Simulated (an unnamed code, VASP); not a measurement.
## Si2MoAs4: VASP beside the unnamed code

One calculation is typed for both programs; each brings its own data sets. How far apart do they land? Of the first pair: The structure shown is the start of the unnamed-code relaxation below; VASP solves that cell, so the two are compared at the walk's first step.

Calculated with the unnamed code; plane waves, with VASP 6.6.1 beside it; PBE.

### 1. The starting structure

The cell holds 7 atoms: 1 Mo, 4 As and 2 Si. Cell: a = 3.751 Å, b = 3.751 Å, c = 46.100 Å, α = 90.0°, β = 90.0°, γ = 120.0°. Vacuum lies along c.

### 2. The unnamed code: relaxation, PBE

The unnamed code runs on its PAW soft_1 files.

The two programs are compared at the cell with which this relaxation starts, whose forces are those of its first step.

Input file input.yaml:

```yaml
crystal:
  lattice:
    - [3.7514251, 0.0, 0.0]
    - [-1.87571255, 3.248829437, 0.0]
    - [0.0, 0.0, 46.1]
  atoms:
    - { symbol: Mo, position: [0.0, 0.0, 0.5] }
    - { symbol: As, position: [0.3333333333, 0.6666666667, 0.5379935878] }
    - { symbol: As, position: [0.3333333333, 0.6666666667, 0.4620064122] }
    - { symbol: Si, position: [0.3333333333, 0.6666666667, 0.5873384902] }
    - { symbol: Si, position: [0.3333333333, 0.6666666667, 0.4126615098] }
    - { symbol: As, position: [0.6666666667, 0.3333333333, 0.6024241877] }
    - { symbol: As, position: [0.6666666667, 0.3333333333, 0.3975758123] }
  periodic: [true, true, false]
kpoints:
  mp_grid: { grid: [6, 6, 1] }
hamiltonian:
  xc: pbe
  pseudopotentials: { kind: paw, paw: { folder: soft_1 } }
scf:
  occupations: { method: fermi_dirac, width: 0.02 }
relax:
  f_tol: 0.01
  max_steps: 100
  cell: {}
```

Run with:

```
> dft run input.yaml --threads 4 --pin off --max-ram 17510MiB --backend cpu --events-out ev --progress --plain --runs-dir out
```

Numbers of over 12 decimals in the logs are rounded to 6 here.

Output:

```text
Engine: dft, aarch64-unknown-linux-gnu
Pseudopotentials: kind: paw
Pseudopotential: Mo, paw, valence charge 14, recommended cutoff 420 eV (normal), soft_1/Mo.paw
Pseudopotential: As, paw, valence charge 15, recommended cutoff 420 eV (normal), soft_1/As.paw
Pseudopotential: Si, paw, valence charge 4, recommended cutoff 420 eV (normal), soft_1/Si.paw
Functional definition: PBE
  parameter kappa = 0.804
  parameter beta = 0.066725
  exchange = pbe_x(kappa = kappa, mu = beta*pi^2/3)
  correlation = pbe_c(beta = beta)
Crystal: 7 atoms, lattice volume = 561.855 Å³
Basis set: ecut = 420 eV, 11063 PW (Γ), exchange–correlation on 54×54×640 points (8 copies of the dense FFT grid, shifted against one another)
Bands: 50, of which v1, the nominal top of the filled ones, is band 41 counted from 1 (40 counted from 0)
Symmetry: 12 space group operations
Space group: P-6m2 (ITA 187), of the structure as read, at distance tolerance 8.3e-5 Å
k-points: 7 of 36 (time reversal used)
Non-local potential: Mo, projectors of the file, l = 0: 3, l = 1: 2, l = 2: 2, l = 3: 1
Non-local potential: As, projectors of the file, l = 0: 2, l = 1: 2, l = 2: 3, l = 3: 1
Non-local potential: Si, projectors of the file, l = 0: 2, l = 1: 2, l = 2: 1
PAW form: soft (Blöchl's): semilocal exchange-correlation on the pseudo side does not see the compensation charge
PAW one-centre angular grid: Mo, 590 points (default); XC on 64 Gauss nodes
PAW one-centre angular grid: As, 590 points (default); XC on 64 Gauss nodes
PAW one-centre angular grid: Si, 110 points (default); XC on 64 Gauss nodes
Initial density: superposition of atomic densities (neutral atoms: chi_scale 0, normalization atom)
Initial wavefunctions: pseudopotential atomic-orbital guess
Functional: x = pbe(κ = 0.804, μ = 0.219515), c = pbe(β = 0.066725)
SCF iter   1: F=—  HF=-25652.456509 eV  |F-HF|=—  |Δ(HF+E_count)|=         —  Δρ=3.31e-2  dr2=1.13e1  ethr=3.10e-3  ⟨swp⟩=12.4  Hψ=1963  notcnv=0  defer=1
preconditioner: auto → LDOS  [insulator: Δε(μ)=0.119 eV  Ē_g=8.103 eV  σ=0.020 eV  W_gap=0.66  n_scr=70 (ndim 8)  ℏωp=9.1 eV  f_vac=0.707  D(μ)=1.91/eV (n_scr^D=10)  ε∞_Penn≈2.3  β→1.0]
SCF iter   2: F=—  HF=-25661.953715 eV  |F-HF|=—  |Δ(HF+E_count)|=    9.50e0  Δρ=8.96e-2  dr2=1.26e2  ethr=3.10e-3  ⟨swp⟩=5.0  Hψ=971  notcnv=0  defer=15  recentre
SCF iter   3: F=—  HF=-25651.099261 eV  |F-HF|=—  |Δ(HF+E_count)|=    1.09e1  Δρ=1.70e-2  dr2=2.75e0  ethr=3.10e-3  ⟨swp⟩=5.3  Hψ=978  notcnv=0  defer=15
SCF iter   4: F=—  HF=-25650.697661 eV  |F-HF|=—  |Δ(HF+E_count)|=   4.02e-1  Δρ=4.55e-3  dr2=1.92e-1  ethr=3.10e-3  ⟨swp⟩=3.0  Hψ=624  notcnv=0  defer=15
SCF iter   5: F=—  HF=-25650.660089 eV  |F-HF|=—  |Δ(HF+E_count)|=   3.76e-2  Δρ=2.02e-3  dr2=8.96e-2  ethr=2.35e-4  ⟨swp⟩=3.1  Hψ=639  notcnv=0  defer=15
SCF iter   6: F=—  HF=-25650.656663 eV  |F-HF|=—  |Δ(HF+E_count)|=   3.43e-3  Δρ=6.87e-4  dr2=3.80e-3  ethr=1.09e-4  ⟨swp⟩=2.1  Hψ=420  notcnv=0  defer=15
SCF iter   7: F=—  HF=-25650.655859 eV  |F-HF|=—  |Δ(HF+E_count)|=   8.04e-4  Δρ=1.52e-4  dr2=1.71e-4  ethr=4.64e-6  ⟨swp⟩=3.1  Hψ=617  notcnv=0  defer=15
SCF iter   8: F=—  HF=-25650.655960 eV  |F-HF|=—  |Δ(HF+E_count)|=   1.01e-4  Δρ=1.03e-4  dr2=1.26e-4  ethr=2.08e-7  ⟨swp⟩=3.4  Hψ=767  notcnv=0  defer=15
SCF iter   9: F=—  HF=-25650.655962 eV  |F-HF|=—  |Δ(HF+E_count)|=   1.76e-6  Δρ=4.38e-5  dr2=2.20e-5  ethr=1.54e-7  ⟨swp⟩=2.4  Hψ=422  notcnv=0  defer=15
SCF iter  10: F=—  HF=-25650.655999 eV  |F-HF|=—  |Δ(HF+E_count)|=   3.66e-5  Δρ=1.96e-5  dr2=6.58e-6  ethr=2.68e-8  ⟨swp⟩=2.6  Hψ=514  notcnv=0  defer=15
SCF iter  11: F=—  HF=-25650.655999 eV  |F-HF|=—  |Δ(HF+E_count)|=   9.88e-8  Δρ=4.81e-6  dr2=2.98e-7  ethr=8.02e-9  ⟨swp⟩=2.9  Hψ=460  notcnv=0  defer=15
SCF iter  12: F=-25650.655999 eV  HF=-25650.655999 eV  |F-HF|=2.43e-8  |Δ(HF+E_count)|=   2.33e-7  Δρ=1.08e-6  dr2=1.05e-8  ethr=1.22e-10  ⟨swp⟩=7.0  Hψ=1511  notcnv=0
SCF 1 converged in 12 iterations: F = -25650.655999 eV  dr2 = 1.05e-8
  greatest PAW one-centre occupation: 0.999 electrons in one spin orbital (limit 2), on the As atom at site 2 (counted from 0), in its partial waves of l = 2
relax step   1: F+E_penalty+E_count = -25650.65599885 eV  Δ(F+E_penalty+E_count) = +0.000e0 eV  max|allowed force component| = 3.753e0 eV/Å  Δτ_max = 0.0000 Å  P = -3.353 N/m  Ω = 561.855 Å³  fix = [c, alpha, beta]  reactions: c -0.000 N/m  (12 SCF iters, dr2 threshold 1.00e-7 eV, accepted)
[...]
relax step   5: F+E_penalty+E_count = -25652.94195968 eV  Δ(F+E_penalty+E_count) = -3.464e-3 eV  max|allowed force component| = 1.162e-2 eV/Å  Δτ_max = 0.0105 Å  P = -0.196 N/m  Ω = 524.233 Å³  energy of the carried Pulay correction = +1.219e-3 eV  fix = [c, alpha, beta]  reactions: c -0.000 N/m  (6 SCF iters, dr2 threshold 7.00e-7 eV, accepted)
[...]
relax step   6: F+E_penalty+E_count = -25652.94211010 eV  Δ(F+E_penalty+E_count) = -1.504e-4 eV  max|allowed force component| = 4.779e-3 eV/Å  Δτ_max = 0.0021 Å  P = +0.006 N/m  Ω = 523.281 Å³  energy of the carried Pulay correction = +1.251e-3 eV  fix = [c, alpha, beta]  reactions: c +0.000 N/m  (6 SCF iters, dr2 threshold 2.55e-8 eV, accepted)
[...]
relax step   7: F+E_penalty+E_count = -25652.94095486 eV  Δ(F+E_penalty+E_count) = +1.155e-3 eV  max|allowed force component| = 4.768e-3 eV/Å  Δτ_max = 0.0000 Å  P = +0.002 N/m  Ω = 523.281 Å³  fix = [c, alpha, beta]  reactions: c +0.000 N/m  stress off target by 1.52e-3 N/m on what of the cell is left free  SCF on the basis re-selected at this cell (its energy is not comparable with the rows above)  (8 SCF iters)
basis re-selected at this cell: Δ(F+E_penalty+E_count) = +1.155e-3 eV, ΔP = -0.005 N/m vs the last step (what re-selecting the basis moved, of the pressure what is left beyond the Pulay correction that the steps carried, after the strain that the cell walked since its last selection, with what the two solves' SCF thresholds leave and, on support functions, any second-order correction that the steps lacked; it is no measure of the basis error at this ecutwfc). The dense FFT grid was sized anew with the basis: this SCF ran on 25×25×320 points, the steps before it on 27×27×320, so part of this shift can come from that change (see relax.cell in the input reference). [rest of the remark cut]
SCF converged after 8 iterations
Free energy (F): -25652.940955 eV
Harris-Foulkes:  -25652.940955 eV  (|F-HF|=1.78e-10)
Internal energy: -25652.940955 eV  (E = F + TS)
E sigma→0 (E₀):  -25652.940955 eV
Entropy (-TS):   -0.000000 eV (-0.000 meV/atom)
Fermi energy:    -4.539839 eV
--- Per-component energies (eV) ---
  E_band       = -2313.399132
  E_kinetic    = 892.225130
  E_local      = -418954.752910  (includes V_loc(G=0)·N_el)
  E_nonlocal   = -1377.457792
  E_hartree    = 209174.579081
  E_xc         = -569.823552
  E_vxc        = -608.987019  (∫ρ·V_xc dr)
  E_paw        = -12289.678046  (= ΣΔE_a)
  E_vpaw       = -613.584426  (= ΣTr[D̂ρ^β])
  E_aug_tail   = 0.000093  (compensation charges beyond the density's cutoff)
  E_ewald      = 197471.967042
  E_smearing   = -0.000000  (= −TS)
  E_closure    = 0.000000  (closes the sum)
  Σ components = -25652.940955   (vs F -25652.940955, Δ=0.00e0)
--- Forces (eV/Å), atoms counted from 1 ---
  atom   1  Mo    -0.00000000     0.00000000     0.00000000
  atom   2  As    -0.00000000     0.00000000     0.00052375
  atom   3  As     0.00000000     0.00000000    -0.00052375
  atom   4  Si     0.00000000     0.00000000     0.00040058
  atom   5  Si     0.00000000     0.00000000    -0.00040058
  atom   6  As     0.00000000     0.00000000    -0.00476760
  atom   7  As     0.00000000    -0.00000000     0.00476760
  max |Σ_I F_I| component: 5.56e-17 eV/Å
--- 2D stress c σ (N/m, compression-positive) ---
        0.001521      -0.000000      -0.000000
       -0.000000       0.001521      -0.000000
       -0.000000      -0.000000       0.000000
  P = ½ c Tr σ = 0.0015 N/m
--- Relaxed structure (6 steps of the walk, 6 accepted, 1 SCFs on fresh bases) ---
  F+E_penalty+E_count = -25652.94095486 eV   max|allowed force component| = 4.768e-3 eV/Å   (the final SCF, on the basis selected at the relaxed cell)
  cell:  # Å, volume = 523.2809 Å³
    - [3.620359, -7.275624160717912e-18, 0]
    - [-1.810180, 3.135323, 0]
    - [0, 0, 46.1]
  atoms:
    - { symbol: Mo, position: [-4.758098676895717e-17, -5.286776307823467e-17, 0.500000] }
    - { symbol: As, position: [0.333333, 0.666667, 0.532403] }
    - { symbol: As, position: [0.333333, 0.666667, 0.467597] }
    - { symbol: Si, position: [0.333333, 0.666667, 0.583479] }
    - { symbol: Si, position: [0.333333, 0.666667, 0.416521] }
    - { symbol: As, position: [0.666667, 0.333333, 0.607584] }
    - { symbol: As, position: [0.666667, 0.333333, 0.392416] }
```

The job ended after 37 s (4 threads of Arm Neoverse V1, shared host; peak memory 1 GiB).

### 3. VASP: single point, PBE, start cell, pair 1

The same cell, functional, mesh and smearing now go to VASP, with its own data sets.

Lines of VASP's logs that name or quote its potential files are left out.

Input file INCAR:

```
SYSTEM = Si2MoAs4
PREC = Accurate
ENCUT = 400
EDIFF = 1E-06
NELM = 120
ISMEAR = -1
SIGMA = 0.02
LREAL = .FALSE.
ALGO = Normal
GGA = PE
NBANDS = 28
LASPH = .TRUE.
LORBIT = 11
LWAVE = .FALSE.
LCHARG = .FALSE.
ISIF = 2
LDIPOL = .TRUE.
IDIPOL = 3
DIPOL = 0.5 0.5 0.5
LVHAR = .TRUE.
GGA_COMPAT = .FALSE.
EFERMI = MIDGAP
NELMDL = -8
KPAR = 2
```

Input file POSCAR:

```
Si2MoAs4
1.0
    3.7514250000      0.0000000000      0.0000000000
   -1.8757130000      3.2488290000      0.0000000000
    0.0000000000      0.0000000000     46.1000000000
Mo As Si
1 4 2
Direct
    0.0000000000      0.0000000000      0.5000000000
    0.3333333333      0.6666666667      0.5379935792
    0.3333333333      0.6666666667      0.4620064208
    0.6666666667      0.3333333333      0.6024241866
    0.6666666667      0.3333333333      0.3975758134
    0.3333333333      0.6666666667      0.5873384816
    0.3333333333      0.6666666667      0.4126615184
```

Input file KPOINTS:

```
Automatic mesh
0
Gamma
6 6 1
0 0 0
```

The projector-augmented-wave data sets are Mo_sv, As and Si (PBE family, release 64).

Run with:

```
> mpirun -np 2 vasp_std
```

Output:

```text
[banner, memory and clock lines left out]
running    2 mpi-ranks, on    1 nodes
 distrk:  each k-point on    1 cores,    2 groups
 distr:  one band on    1 cores,    1 groups

 POSCAR found type information on POSCAR MoAsSi
 POSCAR found :  3 types and       7 ions
 LDA part: xc-table for (Slater+PW92), standard interpolation
 POSCAR, INCAR and KPOINTS ok, starting setup
 FFT: planning ... GRIDC
 FFT: planning ... GRID_SOFT
 FFT: planning ... GRID
 WAVECAR not read
 entering main loop
       N       E                     dE             d eps       ncg     rms          rms(c)
DAV:   1     0.225213777693E+03    0.22521E+03   -0.15405E+04   504   0.888E+02
DAV:   2    -0.154299907194E+02   -0.24064E+03   -0.23637E+03   544   0.194E+02
DAV:   3    -0.397194457517E+02   -0.24289E+02   -0.23827E+02   500   0.576E+01
DAV:   4    -0.406625833877E+02   -0.94314E+00   -0.93059E+00   568   0.115E+01
DAV:   5    -0.406820771775E+02   -0.19494E-01   -0.19433E-01   528   0.166E+00
DAV:   6    -0.406828547028E+02   -0.77753E-03   -0.77709E-03   592   0.314E-01
DAV:   7    -0.406828831444E+02   -0.28442E-04   -0.28440E-04   532   0.546E-02
DAV:   8    -0.406828850443E+02   -0.18999E-05   -0.19001E-05   520   0.126E-02    0.122E+01
DAV:   9    -0.413557466353E+02   -0.67286E+00   -0.25133E+01   452   0.181E+01    0.109E+01
DAV:  10    -0.395928913847E+02    0.17629E+01   -0.32876E+01   504   0.206E+01    0.698E+00
DAV:  11    -0.390962683293E+02    0.49662E+00   -0.63318E+00   500   0.865E+00    0.212E+00
DAV:  12    -0.388571726713E+02    0.23910E+00   -0.10463E+00   520   0.415E+00    0.131E+00
DAV:  13    -0.388416874814E+02    0.15485E-01   -0.25369E-01   572   0.235E+00    0.618E-01
DAV:  14    -0.388399229162E+02    0.17646E-02   -0.53454E-02   480   0.964E-01    0.280E-01
[...]
DAV:  22    -0.388361142247E+02   -0.31546E-04   -0.91447E-06   412   0.126E-02    0.186E-03
DAV:  23    -0.388361398782E+02   -0.25654E-04   -0.43539E-06   404   0.733E-03    0.393E-03
DAV:  24    -0.388361487496E+02   -0.88714E-05   -0.35990E-06   384   0.802E-03    0.181E-03
DAV:  25    -0.388361509874E+02   -0.22378E-05   -0.45703E-07   248   0.246E-03    0.868E-04
DAV:  26    -0.388361559403E+02   -0.49529E-05   -0.32342E-07   280   0.222E-03    0.561E-04
DAV:  27    -0.388361576092E+02   -0.16690E-05   -0.98663E-08   212   0.146E-03    0.544E-04
DAV:  28    -0.388361588634E+02   -0.12542E-05   -0.43270E-08   212   0.874E-04    0.231E-04
DAV:  29    -0.388361597884E+02   -0.92498E-06   -0.33381E-08   212   0.555E-04
   1 F= -.38836160E+02 E0= -.38834207E+02  d E =-.390482E-02
```

OUTCAR, selected parts (step 3):

```text
ion  position               nearest neighbor table
   1  0.000  0.000  0.500-   2 2.79   3 2.79   2 2.79   3 2.79   2 2.79   3 2.79
   2  0.333  0.667  0.538-   6 2.27   1 2.79   1 2.79   1 2.79
   3  0.333  0.667  0.462-   7 2.27   1 2.79   1 2.79   1 2.79
   4  0.667  0.333  0.602-   6 2.27   6 2.27   6 2.27
   5  0.667  0.333  0.398-   7 2.27   7 2.27   7 2.27
   6  0.333  0.667  0.587-   4 2.27   4 2.27   2 2.27   4 2.27
   7  0.333  0.667  0.413-   5 2.27   5 2.27   3 2.27   5 2.27

  LATTYP: Found a hexagonal cell.
 ALAT       =     3.7514250000
 C/A-ratio  =    12.2886636411

 Subroutine GETGRP returns: Found 12 space group operations
 (whereof 12 operations were pure point group operations)

The static configuration has the point symmetry D_3h.

 Found      7 irreducible k-points:

   k-points           NKPTS =      7   k-points in BZ     NKDIM =      7   number of bands    NBANDS=     28

   dimension x,y,z NGX =    24 NGY =   24 NGZ =  320
   dimension x,y,z NGXF=    48 NGYF=   48 NGZF=  640

   ENCUT  =  400.0 eV  29.40 Ry    5.42 a.u.   6.12  6.12 75.18*2*pi/ulx,y,z

   NELECT =      42.0000    total number of electrons

 k-points in reciprocal lattice and weights: Automatic mesh
   0.00000000  0.00000000  0.00000000       0.028
   0.16666667  0.00000000  0.00000000       0.167
   0.33333333  0.00000000  0.00000000       0.167
   0.50000000  0.00000000  0.00000000       0.083
   0.16666667  0.16666667  0.00000000       0.167
   0.33333333  0.16666667  0.00000000       0.333
   0.33333333  0.33333333  0.00000000       0.056

 dipolmoment           0.000000      0.000000      0.000000 electrons x Angstroem

 average (electrostatic) potential at core
       1 -83.8144       2 -56.3126       3 -56.3126       4 -56.9315       5 -56.9315
       6 -92.6354       7 -92.6354

 E-fermi :  -1.7907

 k-point     1 :       0.0000    0.0000    0.0000
  band No.  band energies     occupation
    ...
     17      -3.3616      2.00000
     18      -2.9580      2.00000
     19      -2.6585      2.00000
     20      -2.6585      2.00000
     21      -2.4316      2.00000
     22      -1.4849      0.00000
     23      -1.4461      0.00000
     24      -0.3253      0.00000
     25      -0.3253      0.00000
     26      -0.2669      0.00000
    ...

 k-point     2 :       0.1667    0.0000    0.0000
  band No.  band energies     occupation
    ...
     17      -3.2656      2.00000
     18      -3.1255      2.00000
     19      -2.9470      2.00000
     20      -2.8664      2.00000
     21      -2.4138      2.00000
     22      -1.0144      0.00000
     23      -0.8788      0.00000
     24      -0.1096      0.00000
     25      -0.0437      0.00000
     26      -0.0237      0.00000
    ...

 k-point     3 :       0.3333    0.0000    0.0000
  band No.  band energies     occupation
    ...
     17      -3.9051      2.00000
     18      -3.4308      2.00000
     19      -3.0191      2.00000
     20      -2.6386      2.00000
     21      -2.5671      2.00000
     22      -1.4926      0.00000
     23      -1.4403      0.00000
     24      -0.5972      0.00000
     25      -0.5451      0.00000
     26      -0.1682      0.00000
    ...

  Total       -2.3856239     -2.3856234     -1.9355069      0.0000004      0.0000000      0.0000000
  in kB       -6.8028127     -6.8028112     -5.5192653      0.0000010      0.0000000      0.0000000
  external PRESSURE =      -6.3749631 kB  Pullay stress =       0.0000000 kB

  energy-cutoff  :      400.00
  volume of cell :      561.85
      direct lattice vectors                 reciprocal lattice vectors
     3.751425000  0.000000000  0.000000000     0.266565372  0.153901647  0.000000000
    -1.875713000  3.248829000  0.000000000     0.000000000  0.307803212  0.000000000
     0.000000000  0.000000000 46.100000000     0.000000000  0.000000000  0.021691974

 POSITION                                       TOTAL-FORCE (eV/Angst)
 -----------------------------------------------------------------------------------
      0.00000      0.00000     23.05000        -0.000000      0.000000      0.000000
     -0.00000      2.16589     24.80150         0.000000      0.000000     -3.787897
     -0.00000      2.16589     21.29850         0.000000      0.000000      3.787897
      1.87571      1.08294     27.77176        -0.000000     -0.000000      2.401942
      1.87571      1.08294     18.32824        -0.000000     -0.000000     -2.401942
     -0.00000      2.16589     27.07630         0.000000      0.000000     -1.394225
     -0.00000      2.16589     19.02370         0.000000      0.000000      1.394225
 -----------------------------------------------------------------------------------
    total drift:                                0.000003     -0.000002     -0.000000

  FREE ENERGIE OF THE ION-ELECTRON SYSTEM (eV)
  ---------------------------------------------------
  free  energy   TOTEN  =       -38.8361597884 eV

  energy  without entropy=      -38.8322549643  energy(sigma->0) =      -38.83420738

 vacuum level on the upper side and lower side of the slab         2.751         2.751

 total charge
# of ion       s       p       d       tot
------------------------------------------
    1        2.205   6.083   3.738  12.026
    2        1.216   1.491   0.042   2.748
    3        1.216   1.491   0.042   2.748
    4        1.215   1.658   0.048   2.920
    5        1.215   1.658   0.048   2.920
    6        0.754   0.899   0.000   1.652
    7        0.754   0.899   0.000   1.652
--------------------------------------------------
tot          8.573  14.177   3.917  26.667

[... 3 further parts left out ...]
```

(Continued in part 2 of 2.)

[Lines on the potential files, build, host, timing and source positions are cut from VASP's logs without a mark.]

[Logs are printed without paths, hosts, clocks, repeated set-up lines and the standing remarks that a program may print on its own settings, such as how far it seeks lower states.]

[Hosts, paths, dates, database ids (printed as entryN), source tags and the programs' standing remarks are cut or masked in the printed files.]

[VASP runs that did not converge can be left out without a line of their own.]
